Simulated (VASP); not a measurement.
VASP ran on this input.

**POSCAR**
```
ZnS
1
    0.0000000000     2.7050000000     2.7050000000
    2.7050000000     0.0000000000     2.7050000000
    2.7050000000     2.7050000000     0.0000000000
Zn S
1 1
Direct
  0.0000000000   0.0000000000   0.0000000000
  0.2500000000   0.2500000000   0.2500000000
```

INCAR:
```
SYSTEM = ZnS
PREC = Accurate
ENCUT = 400
EDIFF = 1E-6
NELM = 100
ALGO = Normal
LREAL = .FALSE.
LASPH = .TRUE.
ISMEAR = 0
SIGMA = 0.05
GGA = PE
LMAXMIX = 4
LWAVE = .FALSE.
LCHARG = .FALSE.
ISIF = 2
```

KPOINTS:
```
Automatic mesh
0
Monkhorst-Pack
6 5 3
0 0 0
```

POTCAR, in this order: Zn S (PBE.64 set). Program: vasp_std.

Output of the run:

**standard output**
```
 POSCAR found type information on POSCAR ZnS
 POSCAR found :  2 types and       2 ions
 Reading from existing POTCAR
 Reading from existing POTCAR
 LDA part: xc-table for (Slater+PW92), standard interpolation

 -----------------------------------------------------------------------------
|                                                                             |
|           W    W    AA    RRRRR   N    N  II  N    N   GGGG   !!!           |
|           W    W   A  A   R    R  NN   N  II  NN   N  G    G  !!!           |
|           W    W  A    A  R    R  N N  N  II  N N  N  G       !!!           |
|           W WW W  AAAAAA  RRRRR   N  N N  II  N  N N  G  GGG   !            |
|           WW  WW  A    A  R   R   N   NN  II  N   NN  G    G                |
|           W    W  A    A  R    R  N    N  II  N    N   GGGG   !!!           |
|                                                                             |
|     Your reciprocal lattice and k-lattice belong to different lattice       |
|     classes:                                                                |
|                                                                             |
|        The reciprocal lattice is body-centered cubic,                       |
|        whereas your k-lattice is triclinic.                                 |
|                                                                             |
|     Results are often still useful ...                                      |
|                                                                             |
 -----------------------------------------------------------------------------

 POSCAR, INCAR and KPOINTS ok, starting setup
 WAVECAR not read
 entering main loop
       N       E                     dE             d eps       ncg     rms          rms(c)
DAV:   1     0.791997910676E+02    0.79200E+02   -0.80442E+03  1170   0.139E+03
DAV:   2    -0.215208900194E+01   -0.81352E+02   -0.77891E+02  1300   0.254E+02
DAV:   3    -0.718562445963E+01   -0.50335E+01   -0.50159E+01  1405   0.666E+01
DAV:   4    -0.724633629904E+01   -0.60712E-01   -0.60694E-01  1385   0.780E+00
DAV:   5    -0.724730090715E+01   -0.96461E-03   -0.96460E-03  1380   0.962E-01    0.702E+00
DAV:   6    -0.682731954655E+01    0.41998E+00   -0.96884E-01  1765   0.370E+01    0.544E+00
DAV:   7    -0.681071490008E+01    0.16605E-01   -0.35179E-01  1240   0.573E+00    0.275E+00
DAV:   8    -0.681034644968E+01    0.36845E-03   -0.56768E-03  1385   0.723E-01    0.816E-01
DAV:   9    -0.681067652513E+01   -0.33008E-03   -0.11895E-03  1345   0.319E-01    0.125E-01
DAV:  10    -0.681082396739E+01   -0.14744E-03   -0.13376E-04  1345   0.124E-01    0.573E-02
DAV:  11    -0.681084802293E+01   -0.24056E-04   -0.34314E-05  1310   0.713E-02    0.707E-03
DAV:  12    -0.681084910761E+01   -0.10847E-05   -0.27678E-06  1385   0.165E-02    0.387E-03
DAV:  13    -0.681084898748E+01    0.12013E-06   -0.23224E-07   730   0.109E-02
   1 F= -.68108490E+01 E0= -.68108490E+01  d E =-.106535E-15
```

**OUTCAR**
```
------------------------ aborting loop because EDIFF is reached ----------------------------------------
  FORCE on cell =-STRESS in cart. coord.  units (eV):
  Direction    XX          YY          ZZ          XY          YZ          ZX
  --------------------------------------------------------------------------------------
  Total        0.3636664      0.3636664      0.3636664      0.0000000      0.0000000      0.0000000
  in kB       14.7191221     14.7191221     14.7191221      0.0000000      0.0000000      0.0000000
  external PRESSURE =      14.7191221 kB  Pullay stress =       0.0000000 kB
  volume of cell :       39.59
      direct lattice vectors                 reciprocal lattice vectors
     0.000000000  2.705000000  2.705000000    -0.184842884  0.184842884  0.184842884
     2.705000000  0.000000000  2.705000000     0.184842884 -0.184842884  0.184842884
     2.705000000  2.705000000  0.000000000     0.184842884  0.184842884 -0.184842884
  FREE ENERGIE OF THE ION-ELECTRON SYSTEM (eV)
  ---------------------------------------------------
  free  energy   TOTEN  =        -6.8108489875 eV

  energy  without entropy=       -6.8108489875  energy(sigma->0) =       -6.81084899
```
(Selected blocks of OUTCAR.)

**Question.** From input and log, find the fault in this run and mend it.

**Answer.** The cause: the mesh has unequal divisions along equivalent axes and breaks the lattice's symmetry. The run ends without an error. Against the sound run, the energy per atom (σ→0) rises by 0.017 eV/atom; the pressure rises by 0.20 GPa; the band gap read off the mesh goes up by 0.53 eV, since the Monkhorst-Pack mesh with 6 divisions along the first axis misses Γ, where both band edges lie. To mend it, correct KPOINTS.
KPOINTS:
```
Automatic mesh
0
Gamma
6 6 6
0 0 0
```
The mended run (PBE GGA, plane waves, VASP's PBE PAW potentials (set 64)) converges, and its OSZICAR ends with
```
   1 F= -.68440257E+01 E0= -.68440257E+01  d E =-.118652E-13
```

The compound is ZnS in the zinc blende structure. The cell was not relaxed at this level.
